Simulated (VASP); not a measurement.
BaSnO₃ (cubic perovskite): the LDA gap over mesh and path against the volume, with the cell scaled uniformly; LDA's own equilibrium is at 13.764 Å³/atom. VASP (PAW), 520 eV cut-off, 6×6×6 Γ-centred mesh, Gaussian smearing of 0.050 eV, potentials Ba_sv Sn_d O.  Fit the value as a straight line in ln V.

```
V (Å³/atom)  LDA gap over mesh and path (eV)
-----------  -------------------------------
12.526                                 2.278
12.938                                 1.820
13.351                                 1.395
13.764                                 1.001
14.177                                 0.634
14.59                                  0.292
```

**Question.** Fit the rows as the text says and predict the value at 12.113.

**Answer.** The slope against ln V is -13.01 eV, the volume deformation potential of this gap. The line misses the rows by up to 0.029 and gives 2.685 at 12.113. The run gave 2.771, +0.086 from the line, so the form doesn't hold that far.

Left out are failed runs and those whose mesh is unfit for this quantity.

The compound is BaSnO3 in the cubic perovskite structure.
